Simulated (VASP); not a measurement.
A convergence study with VASP on CsPbBr3 (cubic perovskite): a few settings are varied, all else stays as given below, so the limit is that of these other settings. The cell's lengths are 1 % over those of the tabulated start and one atom is moved, so it is off equilibrium.

```yaml
crystal:
  lattice:
    - [5.92870, 0.00000, 0.00000]
    - [0.00000, 5.92870, 0.00000]
    - [0.00000, 0.00000, 5.92870]
  atoms:
    - { symbol: Cs, position: [0.00000, 0.00000, 0.00000] }
    - { symbol: Pb, position: [0.50000, 0.50000, 0.50000] }
    - { symbol: Br, position: [0.50000, 0.00000, 0.50000] }
    - { symbol: Br, position: [0.00000, 0.50000, 0.50000] }
    - { symbol: Br, position: [0.51022, 0.50000, 0.00000] }
```

These are PBE GGA, VASP's PBE PAW potentials (set 64) (plane waves; VASP) values and carry that method's errors. The last row used: 550 eV cut-off, 3×3×3 Γ-centred mesh, Gaussian smearing of 0.050 eV, potentials Cs_sv Pb_d Br.

| setting | E (eV/atom) | pressure (GPa) | largest force (eV/Å) | electronic steps |
|---|---|---|---|---|
| ALGO = Normal, EDIFF = 1E-2 | -3.1984 | 0.73 | 0.020 | 8 |
| ALGO = Normal, EDIFF = 1E-3 | -3.1983 | 0.48 | 0.022 | 10 |
| ALGO = Normal, EDIFF = 1E-4 | -3.1984 | 0.47 | 0.022 | 11 |
| ALGO = Normal, EDIFF = 1E-5 | -3.1984 | 0.46 | 0.022 | 12 |
| ALGO = Normal, EDIFF = 1E-6 | -3.1984 | 0.47 | 0.022 | 13 |
| ALGO = Normal, EDIFF = 1E-7 | -3.1984 | 0.47 | 0.022 | 15 |
| ALGO = Normal, EDIFF = 1E-8 | -3.1984 | 0.47 | 0.022 | 17 |
| ALGO = Normal, EDIFF = 1E-9 | -3.1984 | 0.47 | 0.022 | 20 |
| ALGO = Fast, EDIFF = 1E-2 | -3.1983 | 0.45 | 0.020 | 10 |
| ALGO = Fast, EDIFF = 1E-3 | -3.1983 | 0.54 | 0.021 | 10 |
| ALGO = Fast, EDIFF = 1E-4 | -3.1984 | 0.51 | 0.022 | 12 |
| ALGO = Fast, EDIFF = 1E-5 | -3.1984 | 0.46 | 0.022 | 13 |
| ALGO = Fast, EDIFF = 1E-6 | -3.1984 | 0.47 | 0.022 | 15 |
| ALGO = Fast, EDIFF = 1E-7 | -3.1984 | 0.47 | 0.022 | 16 |
| ALGO = Fast, EDIFF = 1E-8 | -3.1984 | 0.47 | 0.022 | 19 |
| ALGO = Fast, EDIFF = 1E-9 | -3.1984 | 0.47 | 0.022 | 21 |
| ALGO = All, EDIFF = 1E-2 | -3.1978 | 0.15 | 0.025 | 10 |
| ALGO = All, EDIFF = 1E-3 | -3.1983 | 0.52 | 0.022 | 12 |
| ALGO = All, EDIFF = 1E-4 | -3.1984 | 0.48 | 0.022 | 14 |
| ALGO = All, EDIFF = 1E-5 | -3.1984 | 0.47 | 0.022 | 15 |
| ALGO = All, EDIFF = 1E-6 | -3.1984 | 0.48 | 0.022 | 17 |
| ALGO = All, EDIFF = 1E-7 | -3.1984 | 0.47 | 0.022 | 20 |
| ALGO = All, EDIFF = 1E-8 | -3.1984 | 0.47 | 0.022 | 21 |
| ALGO = All, EDIFF = 1E-9 | -3.1984 | 0.47 | 0.022 | 22 |

Left out are rungs that failed or repeat a setting and relaxations that didn't move; long series are thinned to 24 rows.

The compound is CsPbBr3 in the cubic perovskite structure, the ideal cubic form; the compound distorts at low or room temperature. The cell was not relaxed at this level, it is distorted from the ideal structure.
